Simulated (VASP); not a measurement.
Input:

```yaml
crystal:
  lattice:
    - [0.00000, 3.10577, 3.06791]
    - [3.16760, 0.00000, 3.06791]
    - [3.16760, 3.10577, 0.00000]
  atoms:
    - { symbol: Ba, position: [0.00000, 0.00000, 0.00000] }
    - { symbol: F, position: [0.25000, 0.25000, 0.25000] }
    - { symbol: F, position: [0.74350, 0.75650, 0.75650] }
```

Calculation: PBE GGA, VASP's PBE PAW potentials (set 64) (plane waves; VASP). Settings: 520 eV cut-off, 6×6×6 Γ-centred mesh, Gaussian smearing of 0.050 eV, potentials Ba_sv F.

**Question.** Give the force on each atom (eV/Å).

**Answer.** 
```json
[
 {"atom": "Ba1", "Fx": "0.076", "Fy": "0.000", "Fz": "0.000"},
 {"atom": "F2", "Fx": "0.044", "Fy": "0.000", "Fz": "0.000"},
 {"atom": "F3", "Fx": "-0.120", "Fy": "0.000", "Fz": "0.000"}
]
```

**Question.** Give the stress tensor in GPa (positive for a compressed cell).

**Answer.** 
```
0.71  0.00  0.00
0.00  1.69  0.32
0.00  0.32  2.27
```
The pressure is its mean diagonal, 1.55 GPa.

The compound is BaF2 in the fluorite structure. The cell was not relaxed at this level, atoms are displaced from their ideal sites.
